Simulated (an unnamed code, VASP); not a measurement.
# CuF: VASP beside the unnamed code

Wanted: the spread between two codes on one cell, functional and k mesh. The cell is generated by rule, not measured, and may not be a known phase. The cell is taken from a series of runs on this material, whose earlier steps may have relaxed or scaled it; both programs get it as it stands.

Method: plane waves, with VASP 6.6.1 beside it; single point at PBEsol, in the unnamed code.

The structure was built from a prototype and need not be the compound's stable phase.

### Step 1. The structure

Symmetry: P321, No. 150, trigonal system. The conventional cell has a = 4.715 Å, b = 4.715 Å, c = 6.470 Å, α = 90.00°, β = 90.00°, γ = 120.00°. Nearest to Cu lie 6 F at 2.18 to 2.34 Å. Nearest to F lie 6 Cu at 2.24 to 2.27 Å. F has 6 Cu at 2.18 to 2.34 Å nearest. Nearest to F lie 6 Cu at 2.26 Å. Farther neighbours and most contacts between anions are not listed.

### Step 2. The unnamed code: single point, PBEsol

The unnamed code runs on its default PAW (the set named soft_2) files.

A single point gives forces, pressure and levels at one fixed geometry, so differences don't come from the geometry; what else differs is listed under the comparison.

input.yaml reads:

```yaml
crystal:
  lattice:
    - [4.0836402963, -2.3576853681, 0.0]
    - [4.0836355711, 2.3576935525, 0.0]
    - [0.0, 0.0, 6.4699573338]
  atoms:
    - { symbol: Cu, position: [0.3258944152, 0.3370527963, -4.99e-08] }
    - { symbol: Cu, position: [0.6703861129, 0.6592276392, 0.0] }
    - { symbol: Cu, position: [0.003719202, 0.0037196994, 4.99e-08] }
    - { symbol: Cu, position: [0.3407722514, 0.3296138704, 0.4999999501] }
    - { symbol: Cu, position: [0.6629472204, 0.6741056941, 0.5] }
    - { symbol: Cu, position: [-0.003719202, -0.0037196994, 0.5000000499] }
    - { symbol: F, position: [0.6666666667, 0.3333333333, 0.2499999331] }
    - { symbol: F, position: [0.0, 0.6666666667, 0.2500000324] }
    - { symbol: F, position: [0.3333333333, 0.0, 0.2500000345] }
    - { symbol: F, position: [1.0, 0.3333333333, 0.7283615265] }
    - { symbol: F, position: [0.3333333333, 0.6666666667, 0.749999706] }
    - { symbol: F, position: [0.6666666667, 0.0, 0.7716379825] }
kpoints:
  mp_grid: { grid: [9, 9, 6] }
hamiltonian:
  xc: pbesol
scf:
  occupations: { method: methfessel_paxton, width: 0.2 }
output:
  forces: true
  stress: true
  eigenvalues: true
  write_density: true
  write_potential: true
  elf: true
  volumetric_format: npy
```

Started as:

```console
$ dft run input.yaml --threads 4 --pin off --max-ram 7168MiB --backend cpu --events-out ev --progress --plain --runs-dir out
```

Numbers of over 12 decimals in the logs are rounded to 6 here.

The log of the run:

```text
Warning: the atoms were moved onto the symmetric positions of the space group found under crystal.symmetry.tolerance 1.0e-5 (fractional; no operation is sought that the atoms, as they stand in a round, miss by more than twice it, and no atom is moved by as much as it), and the run uses the moved positions. Before a round's move an operation carried an atom to 2.96e-6 Å from where it should land, the largest such dist [...]
Engine: dft, aarch64-unknown-linux-gnu
Pseudopotentials: kind: paw
Pseudopotential: Cu, paw, valence charge 19, recommended cutoff 420 eV (normal), Cu.paw
Pseudopotential: F, paw, valence charge 7, recommended cutoff 420 eV (normal), F.paw
Functional definition: PBEsol
  exchange = pbesol_x
  correlation = pbesol_c
Crystal: 12 atoms, lattice volume = 124.585 Å³
Basis set: ecut = 420 eV, 2427 PW (Γ), exchange–correlation on 64×64×90 points (8 copies of the dense FFT grid, shifted against one another)
Bands: 94, of which v1, the nominal top of the filled ones, is band 78 counted from 1 (77 counted from 0)
Symmetry: 6 space group operations
Space group: P321 (ITA 150), of the structure as read, at distance tolerance 5.0e-5 Å
k-points: 62 of 486 (time reversal used)
Non-local potential: Cu, projectors of the file, l = 0: 3, l = 1: 2, l = 2: 3, l = 3: 1
Non-local potential: F, projectors of the file, l = 0: 2, l = 1: 2, l = 2: 1
PAW form: soft (Blöchl's): semilocal exchange-correlation on the pseudo side does not see the compensation charge
PAW frozen core: Cu, regenerated for the run's functional, and the local potential with it (the file was generated under x = pbe(κ = 0.804, μ = 0.219515), c = pbe(β = 0.066725))
PAW frozen core: F, regenerated for the run's functional, and the local potential with it (the file was generated under x = pbe(κ = 0.804, μ = 0.219515), c = pbe(β = 0.066725))
PAW one-centre angular grid: Cu, 590 points (default); XC on 64 Gauss nodes
PAW one-centre angular grid: F, 110 points (default); XC on 64 Gauss nodes
Initial density: superposition of atomic densities (neutral atoms: chi_scale 0, normalization atom), corrected by the library's trained network
Initial wavefunctions: pseudopotential atomic-orbital guess
Functional: x = pbesol(κ = 0.804, μ = 0.123457), c = pbesol(β = 0.046)
SCF iter   1: F=—  HF=-44327.630945 eV  |F-HF|=—  |Δ(HF+E_count)|=         —  Δρ=2.27e-2  dr2=4.07e-1  ethr=1.77e-3  ⟨swp⟩=4.5  Hψ=17942  notcnv=0  defer=8
preconditioner: auto → LDOS  [metal: Δε(μ)=0.024 eV  Ē_g=12.352 eV  σ=0.200 eV  W_gap=0.10  n_scr=40 (ndim 8)  ℏωp=34.6 eV  f_vac=0.011  D(μ)=6.58/eV (n_scr^D=60)  β→1.0]
SCF iter   2: F=—  HF=-44327.969430 eV  |F-HF|=—  |Δ(HF+E_count)|=   3.38e-1  S|Δr|=    0.00e0  Δρ=4.86e-2  dr2=1.55e0  ethr=2.61e-4  ⟨swp⟩=2.0  Hψ=12029  notcnv=0  defer=557  recentre
preconditioner: auto → Kerker (q_TF=auto, 2.832 Å⁻¹)  [metal: Δε(μ)=0.063 eV  Ē_g=12.692 eV  σ=0.200 eV  W_gap=0.26  n_scr=40 (ndim 8)  ℏωp=34.6 eV  f_vac=0.008  D(μ)=5.43/eV (n_scr^D=40)  β→0.5]
SCF iter   3: F=—  HF=-44327.516070 eV  |F-HF|=—  |Δ(HF+E_count)|=   4.53e-1  S|Δr|=    0.00e0  Δρ=5.18e-3  dr2=1.82e-2  ethr=2.61e-4  ⟨swp⟩=2.0  Hψ=10542  notcnv=0  defer=557
SCF iter   4: F=—  HF=-44327.510197 eV  |F-HF|=—  |Δ(HF+E_count)|=   5.87e-3  S|Δr|=    0.00e0  Δρ=1.61e-3  dr2=2.50e-3  ethr=1.17e-5  ⟨swp⟩=2.0  Hψ=9317  notcnv=0  defer=356
SCF iter   5: F=—  HF=-44327.509649 eV  |F-HF|=—  |Δ(HF+E_count)|=   5.47e-4  S|Δr|=    0.00e0  Δρ=5.68e-4  dr2=2.76e-4  ethr=1.60e-6  ⟨swp⟩=2.0  Hψ=8184  notcnv=0  defer=356
SCF iter   6: F=—  HF=-44327.509607 eV  |F-HF|=—  |Δ(HF+E_count)|=   4.21e-5  S|Δr|=    0.00e0  Δρ=1.51e-4  dr2=2.43e-5  ethr=1.77e-7  ⟨swp⟩=2.8  Hψ=8511  notcnv=0  defer=356
SCF iter   7: F=—  HF=-44327.509584 eV  |F-HF|=—  |Δ(HF+E_count)|=   2.27e-5  S|Δr|=    0.00e0  Δρ=8.11e-5  dr2=1.05e-5  ethr=1.56e-8  ⟨swp⟩=1.0  Hψ=5271  notcnv=0  defer=356
SCF iter   8: F=—  HF=-44327.509583 eV  |F-HF|=—  |Δ(HF+E_count)|=   1.72e-6  S|Δr|=    0.00e0  Δρ=1.68e-5  dr2=6.32e-7  ethr=6.70e-9  ⟨swp⟩=2.3  Hψ=8505  notcnv=0  defer=356
SCF iter   9: F=—  HF=-44327.509583 eV  |F-HF|=—  |Δ(HF+E_count)|=   2.22e-8  S|Δr|=    0.00e0  Δρ=6.54e-6  dr2=1.59e-7  ethr=6.41e-11  ⟨swp⟩=12.0  Hψ=41621  notcnv=0
SCF iter  10: F=-44327.509583 eV  HF=-44327.509583 eV  |F-HF|=4.62e-8  |Δ(HF+E_count)|=   1.45e-8  S|Δr|=    0.00e0  Δρ=2.63e-6  dr2=5.03e-8  ethr=6.41e-11  ⟨swp⟩=7.0  Hψ=34199  notcnv=0
SCF 1 converged in 10 iterations: F = -44327.509583 eV  dr2 = 5.03e-8
  greatest PAW one-centre occupation: 1.000 electrons in one spin orbital (limit 2), on the Cu atom at site 5 (counted from 0), in its partial waves of l = 0
SCF converged after 10 iterations
Stability not checked: this state was not tested for a lower state beside it, because cold or Methfessel-Paxton smearing, or corrected tetrahedra, fill the levels in a way that the test cannot read (fill_not_monotonic; see scf.lower_state_search)
Free energy (F): -44327.509583 eV
Harris-Foulkes:  -44327.509583 eV  (|F-HF|=4.62e-8)
Internal energy: -44327.542771 eV  (E = F + TS)
E sigma→0 (E₀):  -44327.517880 eV
Entropy (-TS):   0.033188 eV (2.766 meV/atom)
Fermi energy:    11.197265 eV
--- Per-component energies (eV) ---
  E_band       = -2589.755327
  E_kinetic    = 3033.042227
  E_local      = -29747.617809  (includes V_loc(G=0)·N_el)
  E_nonlocal   = 2904.334543
  E_hartree    = 12878.630595
  E_xc         = -987.036264
  E_vxc        = -1276.130124  (∫ρ·V_xc dr)
  E_paw        = -11011.002302  (= ΣΔE_a)
  E_vpaw       = -3260.660445  (= ΣTr[D̂ρ^β])
  E_aug_tail   = 0.013873  (compensation charges beyond the density's cutoff)
  E_ewald      = -21399.399504
  E_core_change = 1.491869  (= ΣΔE_core)
  E_smearing   = 0.033188  (= −TS)
  E_closure    = 0.000000  (closes the sum)
  Σ components = -44327.509583   (vs F -44327.509583, Δ=0.00e0)
--- Forces (eV/Å), atoms counted from 1 ---
  atom   1  Cu    -0.04213064     0.11739720     0.04138647
  atom   2  Cu    -0.08060364    -0.09518481     0.04138647
  atom   3  Cu     0.12273428    -0.02221240     0.04138647
  atom   4  Cu     0.08060383    -0.09518464    -0.04138647
  atom   5  Cu     0.04213040     0.11739729    -0.04138647
  atom   6  Cu    -0.12273424    -0.02221264    -0.04138647
  atom   7  F     -0.00000001     0.01102977     0.00000000
  atom   8  F      0.00955207    -0.00551487     0.00000000
  atom   9  F     -0.00955205    -0.00551489     0.00000000
  atom  10  F     -0.00000000    -0.00000000    -0.14180269
  atom  11  F     -0.00000000     0.00000000    -0.00000000
  atom  12  F      0.00000000     0.00000000     0.14180269
  max |Σ_I F_I| component: 2.78e-17 eV/Å
--- Stress (GPa, compression-positive) ---
        0.262011       0.000000       0.000000
        0.000000       0.262011      -0.000000
        0.000000      -0.000000       0.351207
  P = ⅓ Tr σ = 0.2917 GPa (2.917 kbar)
--- Band table (eV; the first three rows and the last of 62) ---
  k-point 0: bands = [... 74 lower, 10.7853, 10.9093, 10.9094, 10.9215, 10.9215, 14.3431, 16.5708, 18.1587, ... 12 higher]
  k-point 1: bands = [... 74 lower, 10.7688, 10.9969, 10.9978, 11.0037, 11.0038, 13.7768, 17.1489, 18.0402, ... 12 higher]
  k-point 2: bands = [... 74 lower, 10.9697, 11.1185, 11.1222, 11.1223, 11.1386, 12.7630, 17.7016, 17.8135, ... 12 higher]
  k-point 61: bands = [... 74 lower, 10.7457, 10.7500, 10.7853, 10.7853, 13.6066, 13.6066, 13.8536, 13.8707, ... 12 higher]
```

Elapsed: 28 s, on 4 threads of Arm Neoverse V2, shared host; peak memory 0.83 GiB.

The run ends at a pressure of 0.29 GPa, with forces up to 0.14 eV/Å.

### Step 3. VASP: single point, PBEsol

The same cell, functional, mesh and smearing now go to VASP, with its own data sets and cutoff.

Lines of VASP's logs that name or quote its potential files are left out.

INCAR reads:

```
SYSTEM = CuF
PREC = Accurate
ENCUT = 600
EDIFF = 1E-06
NELM = 120
ISMEAR = 1
SIGMA = 0.2
LREAL = .FALSE.
ALGO = Normal
GGA = PS
NBANDS = 66
LASPH = .TRUE.
LORBIT = 11
LWAVE = .FALSE.
LCHARG = .FALSE.
ISIF = 2
GGA_COMPAT = .FALSE.
KPAR = 2
```

POSCAR reads:

```
CuF
1.0
    4.0836402963     -2.3576853681      0.0000000000
    4.0836355711      2.3576935525      0.0000000000
    0.0000000000      0.0000000000      6.4699573338
Cu F
6 6
Direct
    0.3258943765      0.3370526907      0.9999999501
    0.6703861333      0.6592276005      0.9999999501
    0.0037194667      0.0037193573      0.9999999501
    0.3407722745      0.3296137417      0.4999999501
    0.6629471843      0.6741054985      0.4999999501
    0.9962805177      0.9962804083      0.4999999501
    0.6666666588      0.3333332162      0.2499999501
    0.9999999922      0.6666665495      0.2499999501
    0.3333333255      0.9999998828      0.2499999501
    0.9999999922      0.3333332162      0.7283617221
    0.3333333255      0.6666665495      0.7499999501
    0.6666666588      0.9999998828      0.7716381781
```

KPOINTS reads:

```
Automatic mesh
0
Gamma
9 9 6
0 0 0
```

The projector-augmented-wave data sets are Cu and F (PBE family, release 64).

Started as:

```console
$ mpirun -np 2 vasp_std
```

The log of the run:

```text
[banner, memory and clock lines left out]
running    2 mpi-ranks, on    1 nodes
 distrk:  each k-point on    1 cores,    2 groups
 distr:  one band on    1 cores,    1 groups

 POSCAR found type information on POSCAR CuF
 POSCAR found :  2 types and      12 ions
|                                                                             |
|               ----> ADVICE to this user running VASP <----                  |
|                                                                             |
|     You enforced a specific xc type in the INCAR file but a different       |
|     [... a line on the potential file left out ...]
|     I HOPE YOU KNOW WHAT YOU ARE DOING!                                     |
|                                                                             |

 LDA part: xc-table for (Slater+PW92), standard interpolation
 POSCAR, INCAR and KPOINTS ok, starting setup
 FFT: planning ... GRIDC
 FFT: planning ... GRID_SOFT
 FFT: planning ... GRID
 WAVECAR not read
 entering main loop
       N       E                     dE             d eps       ncg     rms          rms(c)
DAV:   1     0.163523625735E+04    0.16352E+04   -0.52366E+04  8434   0.294E+03
DAV:   2     0.344113666191E+03   -0.12911E+04   -0.12160E+04  8184   0.707E+02
DAV:   3    -0.849705969272E+01   -0.35261E+03   -0.33274E+03  9268   0.339E+02
DAV:   4    -0.514908893191E+02   -0.42994E+02   -0.41448E+02 12614   0.129E+02
DAV:   5    -0.525015043499E+02   -0.10106E+01   -0.10031E+01 12492   0.257E+01    0.166E+01
DAV:   6    -0.500555468780E+02    0.24460E+01   -0.53113E+01 12120   0.908E+01    0.135E+01
DAV:   7    -0.469089428519E+02    0.31466E+01   -0.13105E+01 11424   0.647E+01    0.402E+00
DAV:   8    -0.469436774455E+02   -0.34735E-01   -0.20850E+00 12872   0.855E+00    0.140E+00
DAV:   9    -0.468982994968E+02    0.45378E-01   -0.87723E-02 11238   0.347E+00    0.548E-01
DAV:  10    -0.468945353204E+02    0.37642E-02   -0.42027E-02 13160   0.232E+00    0.187E-01
DAV:  11    -0.468945088877E+02    0.26433E-04   -0.66184E-03 11326   0.102E+00    0.348E-02
DAV:  12    -0.468945984806E+02   -0.89593E-04   -0.84068E-04 12576   0.217E-01    0.322E-02
DAV:  13    -0.468945864342E+02    0.12046E-04   -0.42365E-05 11054   0.597E-02    0.172E-02
DAV:  14    -0.468945823381E+02    0.40961E-05   -0.16886E-05 10696   0.396E-02    0.135E-03
DAV:  15    -0.468945824607E+02   -0.12257E-06   -0.22380E-06  6278   0.124E-02
   1 F= -.46894582E+02 E0= -.46905594E+02  d E =0.330361E-01
```

From OUTCAR (step 3):

```text
ion  position               nearest neighbor table
   1  0.326  0.337  1.000-  12 2.18   8 2.24  11 2.26   9 2.26   7 2.27  10 2.34   2 2.68   3 2.68
                             2 2.72   3 2.72   3 2.77   2 2.77
   2  0.670  0.659  1.000-  12 2.18   7 2.24  11 2.26   8 2.26   9 2.27  10 2.34   1 2.68   3 2.68
                             3 2.72   1 2.72   3 2.77   1 2.77
   3  0.004  0.004  1.000-  12 2.18   9 2.24  11 2.26   7 2.26   8 2.27  10 2.34   1 2.68   2 2.68
                             2 2.72   1 2.72   1 2.77   2 2.77
   4  0.341  0.330  0.500-  10 2.18   7 2.24  11 2.26   9 2.26   8 2.27  12 2.34   6 2.68   5 2.68
                             5 2.72   6 2.72   5 2.77   6 2.77
   5  0.663  0.674  0.500-  10 2.18   9 2.24  11 2.26   8 2.26   7 2.27  12 2.34   6 2.68   4 2.68
                             6 2.72   4 2.72   4 2.77   6 2.77
   6  0.996  0.996  0.500-  10 2.18   8 2.24  11 2.26   7 2.26   9 2.27  12 2.34   4 2.68   5 2.68
                             5 2.72   4 2.72   4 2.77   5 2.77
   7  0.667  0.333  0.250-   4 2.24   2 2.24   3 2.26   6 2.26   1 2.27   5 2.27
   8  1.000  0.667  0.250-   1 2.24   6 2.24   5 2.26   2 2.26   4 2.27   3 2.27
   9  0.333  1.000  0.250-   3 2.24   5 2.24   4 2.26   1 2.26   6 2.27   2 2.27
  10  1.000  0.333  0.728-   4 2.18   5 2.18   6 2.18   1 2.34   2 2.34   3 2.34
  11  0.333  0.667  0.750-   2 2.26   5 2.26   6 2.26   3 2.26   1 2.26   4 2.26
  12  0.667  1.000  0.772-   2 2.18   1 2.18   3 2.18   5 2.34   4 2.34   6 2.34

  LATTYP: Found a hexagonal cell.
 ALAT       =     4.7153789206
 C/A-ratio  =     1.3720970133

 Subroutine GETGRP returns: Found  6 space group operations
 (whereof  1 operations were pure point group operations)

The static configuration has the point symmetry C_1 .
 The point group associated with its full space group is D_3 .

 Found     62 irreducible k-points:

   k-points           NKPTS =     62   k-points in BZ     NKDIM =     62   number of bands    NBANDS=     66

   dimension x,y,z NGX =    40 NGY =   40 NGZ =   54
   dimension x,y,z NGXF=    80 NGYF=   80 NGZF=  108

   ENCUT  =  600.0 eV  44.10 Ry    6.64 a.u.   9.42  9.42 12.92*2*pi/ulx,y,z

   NELECT =     108.0000    total number of electrons

 k-points in reciprocal lattice and weights: Automatic mesh
   0.00000000  0.00000000  0.00000000       0.002
   0.11111111 -0.00000000  0.00000000       0.012
   0.22222222 -0.00000000  0.00000000       0.012
   0.33333333  0.00000000  0.00000000       0.012
   0.44444444 -0.00000000  0.00000000       0.012
   0.22222222  0.11111111  0.00000000       0.012
   0.33333333  0.11111111  0.00000000       0.025
   0.44444444  0.11111111  0.00000000       0.025
  -0.44444444  0.11111111  0.00000000       0.012
[...]
-0.44444444  0.22222222  0.50000000       0.025
  -0.33333333  0.33333333  0.50000000       0.004

 average (electrostatic) potential at core
       1 -64.6988       2 -64.6988       3 -64.6988       4 -64.6988       5 -64.6988
       6 -64.6988       7 -75.2440       8 -75.2440       9 -75.2440      10 -75.2985
      11 -75.2495      12 -75.2985

 E-fermi :   4.7898

 k-point     1 :       0.0000    0.0000    0.0000
  band No.  band energies     occupation
    ...
     51       4.3778      2.01313
     52       4.5006      2.05997
     53       4.5009      2.06008
     54       4.5136      2.06490
     55       4.5136      2.06490
     56       7.9438     -0.00000
     57      10.1590      0.00000
     58      11.7601      0.00000
     59      11.7601      0.00000
     60      11.7882      0.00000
    ...

 k-point     2 :       0.1111   -0.0000    0.0000
  band No.  band energies     occupation
    ...
     51       4.3830      2.01431
     52       4.4341      2.03055
     53       4.4508      2.03754
     54       4.5718      2.06423
     55       4.5950      2.04439
     56       7.9309     -0.00000
     57      10.3786      0.00000
     58      10.4327      0.00000
     59      10.5993      0.00000
     60      11.0294      0.00000
    ...

 k-point     3 :       0.2222   -0.0000    0.0000
  band No.  band energies     occupation
    ...
     51       4.3963      2.01774
     52       4.4200      2.02526
     53       4.5643      2.06759
     54       4.6680      1.84775
     55       4.6947      1.71220
     56       7.8960     -0.00000
     57       8.9648      0.00000
     58       9.5036      0.00000
     59      10.0122      0.00000
     60      10.8991      0.00000
    ...

  Total        0.0920175      0.0920175      0.1394442      0.0000000      0.0000000     -0.0000000
  in kB        1.1833573      1.1833573      1.7932701      0.0000000      0.0000000     -0.0000000
  external PRESSURE =       1.3866616 kB  Pullay stress =       0.0000000 kB

  energy-cutoff  :      600.00
  volume of cell :      124.58
      direct lattice vectors                 reciprocal lattice vectors
     4.083640296 -2.357685368  0.000000000     0.122440059 -0.212071912  0.000000000
     4.083635571  2.357693552  0.000000000     0.122439634  0.212072157  0.000000000
     0.000000000  0.000000000  6.469957334     0.000000000  0.000000000  0.154560525

 POSITION                                       TOTAL-FORCE (eV/Angst)
 -----------------------------------------------------------------------------------
      2.70724      0.02631      6.46996        -0.043823      0.122682      0.043053
      5.42966     -0.02630      6.46996        -0.084334     -0.099293      0.043053
      0.03038     -0.00000      6.46996         0.128157     -0.023389      0.043053
      2.73761     -0.02631      3.23498         0.084334     -0.099293     -0.043053
      5.46004      0.02631      3.23498         0.043823      0.122682     -0.043053
      8.13690      0.00001      3.23498        -0.128157     -0.023389     -0.043053
      4.08364     -0.78589      1.61749        -0.000000      0.010935     -0.000000
      6.80606     -0.78589      1.61749         0.009470     -0.005467     -0.000000
      5.44485      1.57180      1.61749        -0.009470     -0.005467     -0.000000
      5.44485     -1.57179      4.71247        -0.000000      0.000000     -0.114475
      4.08364      0.78590      4.85247        -0.000000      0.000000      0.000000
      6.80606      0.78590      4.99247        -0.000000      0.000000      0.114475
 -----------------------------------------------------------------------------------
    total drift:                                0.000016      0.000269      0.000810

  FREE ENERGIE OF THE ION-ELECTRON SYSTEM (eV)
  ---------------------------------------------------
  free  energy   TOTEN  =       -46.8945824607 eV

  energy  without entropy=      -46.9276185412  energy(sigma->0) =      -46.90559449

 total charge
# of ion       s       p       d       tot
------------------------------------------
    1        0.253   0.198   9.344   9.795
    2        0.253   0.198   9.344   9.795
    3        0.253   0.198   9.344   9.795
    4        0.253   0.198   9.344   9.795
    5        0.253   0.198   9.344   9.795
    6        0.253   0.198   9.344   9.795
    7        1.745   4.269   0.000   6.014
    8        1.745   4.269   0.000   6.014
    9        1.745   4.269   0.000   6.014
   10        1.744   4.272   0.000   6.016
   11        1.745   4.269   0.000   6.014
   12        1.744   4.272   0.000   6.016
--------------------------------------------------
tot         11.986  26.807  56.065  94.859

[... 3 further parts left out ...]
```

This run has no spin polarisation, although Cu can carry a moment. The PAW data sets were made with PBE, which is usual practice but a small mismatch for other functionals. Oxides and halides of Cu are often magnetic insulators, and a metal at this level, without U or exact exchange, may be an artefact.

(Part 1 of 2 ends here.)

[Lines on the potential files, build, host, timing and source positions are cut from VASP's logs without a mark.]

[Logs are printed without paths, hosts, clocks, repeated set-up lines and the standing remarks that a program may print on its own settings, such as how far it seeks lower states.]

[Hosts, paths, dates, database ids (printed as entryN), source tags and the programs' standing remarks are cut or masked in the printed files.]
